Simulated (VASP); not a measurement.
# NaB3 with revPBE + D3: from relaxation to properties

Wanted: the relaxed cell of NaB3 and its properties. The steps: rough relaxation of the start cell, relaxing cell and atoms (revPBE + D3), single point with fields (revPBE + D3), band structure (revPBE + D3), density of states (revPBE + D3), volume scan with revPBE + D3, fit for revPBE + D3, vibrations at Γ (revPBE + D3) and band structure (revPBE + D3), changed input. The cell is generated by rule, not measured, and may not be a known phase.

Main program and level: VASP 6.6.1; revPBE with D3; plane waves and PAW (Na_pv, B); invented cell.

**1. The structure**

Before any relaxation, the start is as follows. The structure is trigonal, space group P3m1 (No. 156). Conventional cell: a = 3.320 Å, b = 3.320 Å, c = 4.369 Å, α = 90.00°, β = 90.00°, γ = 120.00°. Nearest to Na lie 3 B at 2.07 Å. Nearest to B lie 4 B at 1.32 to 2.00 Å and 1 Na at 2.07 Å. Farther neighbours are not listed.

Coordinates:

```cif
data_structure
_symmetry_space_group_name_H-M 'P3m1'
_symmetry_Int_Tables_number 156
_cell_length_a 3.3198
_cell_length_b 3.3198
_cell_length_c 4.3692
_cell_angle_alpha 90.000
_cell_angle_beta 90.000
_cell_angle_gamma 120.000
_cell_volume 41.70
loop_
_atom_site_label
_atom_site_type_symbol
_atom_site_symmetry_multiplicity
_atom_site_Wyckoff_symbol
_atom_site_fract_x
_atom_site_fract_y
_atom_site_fract_z
_atom_site_occupancy
Na1 Na 1 a 0.00000 0.00000 0.85909 1
B1 B 3 d 0.79956 0.20044 0.46547 1
```

**2. Rough relaxation of the start cell**

The start is only an estimate, so a cheap relaxation brings it near a minimum before any careful run. revPBE by itself binds more weakly than PBE and expands cells; dispersion terms fitted to it are the larger for that. A dispersion term adds the long-range attraction that semilocal functionals lack. D3 makes the C6 coefficients depend on coordination; zero damping switches the term off at short range.

INCAR

```
SYSTEM = NaB3
PREC = Normal
ENCUT = 420
EDIFF = 1E-05
NELM = 60
ISMEAR = 0
SIGMA = 0.05
LREAL = .FALSE.
ALGO = Fast
GGA = RE
IVDW = 11
NBANDS = 14
LORBIT = 11
LWAVE = .FALSE.
LCHARG = .FALSE.
KPAR = 2
IBRION = 2
NSW = 40
ISIF = 3
EDIFFG = -0.04
```

POSCAR

```
NaB3
1.0
    3.3197615900      0.0000000000      0.0000000000
   -1.6598808000      2.8749978700      0.0000000000
    0.0000000000      0.0000000000      4.3692460100
Na B
1 3
Direct
    0.0000000000      0.0000000000      0.8590876900
    0.7995649300      0.2004350700      0.4654692900
    0.7995649300      0.5991298700      0.4654692900
    0.4008701300      0.2004350700      0.4654692900
```

KPOINTS

```
Automatic mesh
0
Gamma
6 6 4
0 0 0
```

PAW data sets: Na_pv and B (PBE family, release 64).

Run with:

```sh
$ mpirun -np 2 vasp_std
```

Log:

```text
[banner, memory and clock lines left out]
running    2 mpi-ranks, on    1 nodes
 distrk:  each k-point on    1 cores,    2 groups
 distr:  one band on    1 cores,    1 groups

 POSCAR found type information on POSCAR NaB
 POSCAR found :  2 types and       4 ions
|                                                                             |
|               ----> ADVICE to this user running VASP <----                  |
|                                                                             |
|     You enforced a specific xc type in the INCAR file but a different       |
|     [... a line on the potential file left out ...]
|     I HOPE YOU KNOW WHAT YOU ARE DOING!                                     |
|                                                                             |

 LDA part: xc-table for (Slater+PW92), standard interpolation
 POSCAR, INCAR and KPOINTS ok, starting setup
 FFT: planning ... GRIDC
 FFT: planning ... GRID_SOFT
 FFT: planning ... GRID
 WAVECAR not read
 entering main loop
       N       E                     dE             d eps       ncg     rms          rms(c)
DAV:   1     0.844822869036E+02    0.84482E+02   -0.68764E+03   672   0.118E+03
DAV:   2    -0.150221582980E+02   -0.99504E+02   -0.89148E+02   780   0.276E+02
DAV:   3    -0.203293478063E+02   -0.53072E+01   -0.52291E+01   858   0.648E+01
DAV:   4    -0.203980660365E+02   -0.68718E-01   -0.68698E-01   720   0.775E+00
DAV:   5    -0.203991425478E+02   -0.10765E-02   -0.10765E-02   884   0.961E-01    0.116E+01
RMM:   6    -0.137568507375E+02    0.66423E+01   -0.55108E+00   672   0.122E+01    0.534E+00
RMM:   7    -0.124447537394E+02    0.13121E+01   -0.46298E+00   676   0.111E+01    0.163E+00
RMM:   8    -0.124296000757E+02    0.15154E-01   -0.29201E-01   674   0.379E+00    0.672E-01
RMM:   9    -0.124086642896E+02    0.20936E-01   -0.55607E-02   692   0.159E+00    0.180E-01
RMM:  10    -0.124100719980E+02   -0.14077E-02   -0.24658E-02   706   0.104E+00    0.158E-01
RMM:  11    -0.124093871885E+02    0.68481E-03   -0.23532E-03   745   0.471E-01    0.389E-02
RMM:  12    -0.124094335265E+02   -0.46338E-04   -0.65205E-04   692   0.195E-01    0.143E-02
RMM:  13    -0.124094694052E+02   -0.35879E-04   -0.16594E-04   691   0.109E-01    0.773E-03
RMM:  14    -0.124094706939E+02   -0.12887E-05   -0.35598E-05   597   0.472E-02
   1 F= -.13197099E+02 E0= -.13195701E+02  d E =-.131971E+02
 curvature:   0.00 expect dE= 0.000E+00 dE for cont linesearch  0.000E+00
 trial: gam= 0.00000 g(F)=  0.499E+02 g(S)=  0.122E+02 ort = 0.000E+00 (trialstep = 0.100E+01)
 search vector abs. value=  0.621E+02
 bond charge predicted
       N       E                     dE             d eps       ncg     rms          rms(c)
DAV:   1     0.161308538308E+03    0.17372E+03   -0.31462E+03  1104   0.656E+02    0.114E+02
RMM:   2     0.166668471062E+03    0.53599E+01   -0.25626E+02   703   0.129E+02    0.736E+01
RMM:   3     0.151566993697E+03   -0.15101E+02   -0.12800E+02   714   0.886E+01    0.885E+01
RMM:   4     0.172753662460E+03    0.21187E+02   -0.22344E+01   689   0.384E+01    0.497E+01
RMM:   5     0.171357990199E+03   -0.13957E+01   -0.29137E+00   775   0.171E+01    0.510E+01
RMM:   6     0.171944480367E+03    0.58649E+00   -0.63438E-01   737   0.635E+00    0.473E+01
RMM:   7     0.166389442026E+03   -0.55550E+01   -0.57715E+01   937   0.524E+01    0.711E+01
RMM:   8     0.167941983405E+03    0.15525E+01   -0.60209E+00   723   0.148E+01    0.731E+01
RMM:   9     0.171331504588E+03    0.33895E+01   -0.20683E+00   708   0.852E+00    0.604E+01
RMM:  10     0.173992193796E+03    0.26607E+01   -0.15243E+00   719   0.754E+00    0.465E+01
RMM:  11     0.173949687063E+03   -0.42507E-01   -0.12879E-01   720   0.283E+00    0.466E+01
RMM:  12     0.174306420074E+03    0.35673E+00   -0.67610E-02   724   0.190E+00    0.445E+01
RMM:  13     0.175479434063E+03    0.11730E+01   -0.23753E-01   761   0.344E+00    0.462E+01
RMM:  14     0.176757569432E+03    0.12781E+01   -0.12421E+00   875   0.609E+00    0.108E+01
RMM:  15     0.176397541455E+03   -0.36003E+00   -0.11758E+00   931   0.943E+00    0.157E+01
RMM:  16     0.176716989838E+03    0.31945E+00   -0.68685E-02   693   0.212E+00    0.161E+01
RMM:  17     0.176722179032E+03    0.51892E-02   -0.10203E-02   778   0.905E-01    0.161E+01
RMM:  18     0.176766249454E+03    0.44070E-01   -0.37719E-03   697   0.463E-01    0.152E+01
RMM:  19     0.176781087174E+03    0.14838E-01   -0.18530E-03   743   0.278E-01    0.147E+01
RMM:  20     0.176803334970E+03    0.22248E-01   -0.42277E-03   693   0.485E-01    0.127E+01
RMM:  21     0.176807734971E+03    0.44000E-02   -0.14010E-02   791   0.878E-01    0.944E+00
RMM:  22     0.176802238148E+03   -0.54968E-02   -0.28517E-02   910   0.129E+00    0.595E+00
RMM:  23     0.176803942010E+03    0.17039E-02   -0.21768E-02   865   0.126E+00    0.332E+00
RMM:  24     0.176774836891E+03   -0.29105E-01   -0.11120E-01   933   0.217E+00    0.876E+00
RMM:  25     0.176786228690E+03    0.11392E-01   -0.18949E-02   786   0.136E+00    0.622E+00
RMM:  26     0.176794153639E+03    0.79249E-02   -0.24063E-03   711   0.412E-01    0.505E+00
RMM:  27     0.176757794070E+03   -0.36360E-01   -0.13371E-02   842   0.705E-01    0.811E+00
RMM:  28     0.176798064201E+03    0.40270E-01   -0.96295E-03   822   0.819E-01    0.491E+00
RMM:  29     0.176813042591E+03    0.14978E-01   -0.60870E-03   723   0.430E-01    0.258E+00
RMM:  30     0.176807164584E+03   -0.58780E-02   -0.13622E-03   706   0.349E-01    0.224E+00
RMM:  31     0.176808019203E+03    0.85462E-03   -0.23154E-03   738   0.296E-01    0.130E+00
RMM:  32     0.176804845366E+03   -0.31738E-02   -0.42463E-04   680   0.210E-01    0.156E+00
RMM:  33     0.176805495656E+03    0.65029E-03   -0.30750E-04   681   0.185E-01    0.147E+00
RMM:  34     0.176807226861E+03    0.17312E-02   -0.66554E-04   720   0.199E-01    0.850E-01
RMM:  35     0.176807211229E+03   -0.15633E-04   -0.38489E-04   694   0.158E-01    0.794E-01
RMM:  36     0.176808117544E+03    0.90632E-03   -0.10834E-03   821   0.227E-01    0.737E-01
RMM:  37     0.176808718751E+03    0.60121E-03   -0.71582E-04   703   0.151E-01    0.934E-02
RMM:  38     0.176808192762E+03   -0.52599E-03   -0.17701E-04   648   0.133E-01    0.628E-02
RMM:  39     0.176808181276E+03   -0.11486E-04   -0.49080E-05   616   0.604E-02    0.409E-02
RMM:  40     0.176808182195E+03    0.91862E-06   -0.21284E-05   529   0.408E-02
   2 F= 0.17622959E+03 E0= 0.17623047E+03  d E =0.189427E+03
[... from here on, the cycles between the ionic steps are left out ...]
   3 F= -.17293689E+02 E0= -.17290343E+02  d E =-.409659E+01
   4 F= -.17310884E+02 E0= -.17307349E+02  d E =-.411378E+01
   5 F= -.17323340E+02 E0= -.17319875E+02  d E =-.412624E+01
   6 F= -.19075948E+02 E0= -.19070795E+02  d E =-.175261E+01
   7 F= -.19131526E+02 E0= -.19126826E+02  d E =-.180819E+01
   8 F= -.19223135E+02 E0= -.19218722E+02  d E =-.916085E-01
   9 F= -.19224303E+02 E0= -.19219762E+02  d E =-.927763E-01
  10 F= -.19233501E+02 E0= -.19229131E+02  d E =-.919832E-02
  11 F= -.19233628E+02 E0= -.19229264E+02  d E =-.932526E-02
  12 F= -.19238411E+02 E0= -.19234037E+02  d E =-.478266E-02
  13 F= -.19238890E+02 E0= -.19234513E+02  d E =-.526247E-02
 curvature:  -0.82 expect dE=-0.893E-03 dE for cont linesearch -0.241E-05
 trial: gam= 0.13060 g(F)=  0.457E-03 g(S)=  0.630E-03 ort = 0.202E-03 (trialstep = 0.837E+00)
 search vector abs. value=  0.138E-02
 bond charge predicted
       N       E                     dE             d eps       ncg     rms          rms(c)
DAV:   1    -0.185688369804E+02   -0.14196E-02   -0.83414E-02   762   0.255E+00    0.149E-01
RMM:   2    -0.185685554151E+02    0.28157E-03   -0.19605E-03   683   0.418E-01    0.772E-02
RMM:   3    -0.185684503780E+02    0.10504E-03   -0.42328E-04   685   0.200E-01    0.170E-02
RMM:   4    -0.185684545054E+02   -0.41274E-05   -0.11406E-04   649   0.952E-02    0.695E-03
RMM:   5    -0.185684544832E+02    0.22143E-07   -0.13889E-05   485   0.404E-02
  14 F= -.19239267E+02 E0= -.19234866E+02  d E =-.376738E-03
 trial-energy change:   -0.000377  1 .order   -0.000310   -0.000932    0.000311
 step:   0.6703(harm=  0.6275)  dis= 0.00299  next Energy=   -19.239298 (dE=-0.407E-03)
 reached required accuracy - stopping structural energy minimisation
```

Wall time 30 s (2 MPI ranks of Intel Xeon 6975P-C (Granite Rapids), shared host); peak memory 0.27 GiB; 54 s of CPU time.

The logs omit lines about the potential files and the build; timing stands in the text.

OUTCAR, selected parts (step 2):

```text
ion  position               nearest neighbor table
   1  0.000  0.000  0.859-   4 2.07   3 2.07   2 2.07
   2  0.800  0.200  0.465-   4 1.32   3 1.32   4 2.00   3 2.00   1 2.07
   3  0.800  0.599  0.465-   4 1.32   2 1.32   4 2.00   2 2.00   1 2.07
   4  0.401  0.200  0.465-   3 1.32   2 1.32   3 2.00   2 2.00   1 2.07

  LATTYP: Found a hexagonal cell.
 ALAT       =     3.3197615900
 C/A-ratio  =     1.3161324666

 Subroutine GETGRP returns: Found  6 space group operations
 (whereof  6 operations were pure point group operations)

The static configuration has the point symmetry C_3v.

 Found     24 irreducible k-points:

   k-points           NKPTS =     24   k-points in BZ     NKDIM =     24   number of bands    NBANDS=     14

   dimension x,y,z NGX =    18 NGY =   18 NGZ =   24
   dimension x,y,z NGXF=    36 NGYF=   36 NGZF=   48

   ENCUT  =  420.0 eV  30.87 Ry    5.56 a.u.   5.55  5.55  7.30*2*pi/ulx,y,z

   NELECT =      16.0000    total number of electrons

 k-points in reciprocal lattice and weights: Automatic mesh
   0.00000000  0.00000000  0.00000000       0.007
   0.16666667  0.00000000  0.00000000       0.042
   0.33333333  0.00000000  0.00000000       0.042
   0.50000000  0.00000000  0.00000000       0.021
   0.16666667  0.16666667  0.00000000       0.042
   0.33333333  0.16666667  0.00000000       0.083
   0.33333333  0.33333333  0.00000000       0.014
   0.00000000  0.00000000  0.25000000       0.014
   0.16666667  0.00000000  0.25000000       0.042
[...]
0.33333333  0.16666667  0.50000000       0.083
   0.33333333  0.33333333  0.50000000       0.014

 Edisp (eV)   -0.67147

 average (electrostatic) potential at core
       1 -47.6422       2 -29.1725       3 -29.1725       4 -29.1725

 E-fermi :   3.3523

 k-point     1 :       0.0000    0.0000    0.0000
  band No.  band energies     occupation
    ...
      5      -3.0834      2.00000
      6      -1.5690      2.00000
      7       2.4066      2.00000
      8       2.4066      2.00000
      9       3.1734      2.00000
     10       7.4721      0.00000
     11       7.4722      0.00000
     12      10.3747      0.00000
     13      10.3747      0.00000
     14      12.7717      0.00000

 k-point     2 :       0.1667    0.0000    0.0000
  band No.  band energies     occupation
    ...
      4      -9.0781      2.00000
      5      -3.5094      2.00000
      6      -1.1635      2.00000
      7       1.2017      2.00000
      8       2.1799      2.00000
      9       3.6539      0.00000
     10       8.1623      0.00000
     11       8.3731      0.00000
     12       8.6212      0.00000
     13       9.9663      0.00000
    ...

 k-point     3 :       0.3333    0.0000    0.0000
  band No.  band energies     occupation
    ...
      4      -8.1494      2.00000
      5      -4.7562      2.00000
      6      -0.2139      2.00000
      7       0.0113      2.00000
      8       1.8130      2.00000
      9       4.9727      0.00000
     10       5.2652      0.00000
     11       9.3116      0.00000
     12       9.4949      0.00000
     13       9.7757      0.00000
    ...

 Edisp (eV)   -0.67081

  Total      -0.06257    -0.06257    -0.05804     0.00000     0.00000     0.00000
  in kB      -1.99344    -1.99344    -1.84902     0.00000     0.00000     0.00000
  external pressure =       -1.95 kB  Pullay stress =        0.00 kB

  energy-cutoff  :      420.00
  volume of cell :       50.29
      direct lattice vectors                 reciprocal lattice vectors
     3.433933265 -0.000000000 -0.000000000     0.291211250  0.168130894  0.000000000
    -1.716966638  2.973873441  0.000000000     0.000000000  0.336261788 -0.000000000
    -0.000000000  0.000000000  4.924485913     0.000000000 -0.000000000  0.203066882

 POSITION                                       TOTAL-FORCE (eV/Angst)
 -----------------------------------------------------------------------------------
     -0.00000      0.00000      4.62117        -0.000000     -0.000000      0.006625
      2.57484      0.49599      2.16199        -0.030642      0.017691     -0.002208
      1.71697      1.98188      2.16199         0.000000     -0.035382     -0.002208
      0.85909      0.49599      2.16199         0.030642      0.017691     -0.002208
 -----------------------------------------------------------------------------------
    total drift:                                0.000004     -0.000002     -0.015179

  FREE ENERGIE OF THE ION-ELECTRON SYSTEM (eV)
  ---------------------------------------------------
  free  energy   TOTEN  =       -19.2392672195 eV

  energy  without entropy=      -19.2304642515  energy(sigma->0) =      -19.23486574

 reached required accuracy - stopping structural energy minimisation

 total charge
# of ion       s       p       d       tot
------------------------------------------
    1        0.073   5.993   0.000   6.066
    2        0.702   1.251   0.000   1.953
    3        0.702   1.251   0.000   1.953
    4        0.702   1.251   0.000   1.953
--------------------------------------------------
tot          2.177   9.747   0.000  11.924

[... 3 further parts left out ...]
```

The k-mesh is coarse for a metal. This relaxation is a rough one on cheap settings, only to bring the start near its minimum. The PAW data sets were made with PBE, which is usual practice but a small mismatch for other functionals. After so large a change of volume the plane waves of the start cell no longer fit, so the final stress carries a basis-set error. Dispersion corrections of this kind ignore metallic screening and tend to overbind metals. The run keeps the 6 symmetry operations of its start, so it cannot find a distortion of lower symmetry.

The steps of the relaxation:

```tsv
step	energy less that of the first step (eV)	largest force (eV/Å)	pressure (GPa)	volume (Å³)
1	0.0000	18.2847	65.64	41.70
2	189.4267	431.9608	328.41	72.64
3	-4.0966	7.6299	23.69	43.20
4	-4.1138	7.6908	23.76	43.14
5	-4.1262	7.7325	24.44	42.92
6	-5.8788	0.4540	-7.69	54.74
7	-5.9344	0.6557	-4.60	52.04
8	-6.0260	0.3931	0.69	49.64
9	-6.0272	0.3855	0.08	49.87
10	-6.0364	0.2396	0.64	49.78
11	-6.0365	0.2196	0.73	49.77
12	-6.0413	0.0890	0.39	50.05
13	-6.0418	0.0514	0.21	50.15
14	-6.0422	0.0355	-0.19	50.29
```

```tsv
cell as run	before	after	change
a (Å)	3.320	3.434	+3.4 %
b (Å)	3.320	3.434	+3.4 %
c (Å)	4.369	4.924	+12.7 %
volume (Å³/atom)	10.43	12.57	+20.6 %
```

The atoms that moved most (Å, as changes of fractional coordinates times the final cell):

```tsv
atom	dx	dy	dz	length
Na1	0.000	0.000	0.391	0.391
B2	0.173	-0.100	-0.130	0.239
B4	-0.173	-0.100	-0.130	0.239
B3	0.000	0.200	-0.130	0.239
```

Final coordinates:

```xyz
4
Lattice="3.4339 0.0000 0.0000 -1.7170 2.9739 0.0000 0.0000 0.0000 4.9245" Properties=species:S:1:pos:R:3 pbc="T T T"
Na    0.0000    0.0000    4.6212
B     2.5748    0.4960    2.1620
B     1.7170    1.9819    2.1620
B     0.8591    0.4960    2.1620
```

Numbers from this step:

| Quantity | Value |
| --- | --- |
| electrons | 16 |
| bands | 14 |
| irreducible k-points | 24 |
| symmetry operations | 6 |
| free energy (TOTEN) | -19.24 eV |
| energy at zero smearing | -19.23 eV |
| Fermi energy | 3.352 eV |
| pressure | -0.1945 GPa |
| metallic | yes |
| SCF cycles over all ionic steps | 131 |

It ends with a largest force of 0.035 eV/Å and a pressure of -0.19 GPa.

[end of part 1 of 6]

[Lines on the potential files, build, host, timing and source positions are cut from VASP's logs without a mark.]

[Logs are printed without paths, hosts, clocks, repeated set-up lines and the standing remarks that a program may print on its own settings, such as how far it seeks lower states.]

[Hosts, paths, dates, database ids (printed as entryN), source tags and the programs' standing remarks are cut or masked in the printed files.]

[A measured line is paired with the nearest computed mode of its activity, which favours agreement.]

[In band tables of VASP the shares of atoms and orbitals are scaled to a sum of 1 inside the atoms' spheres.]
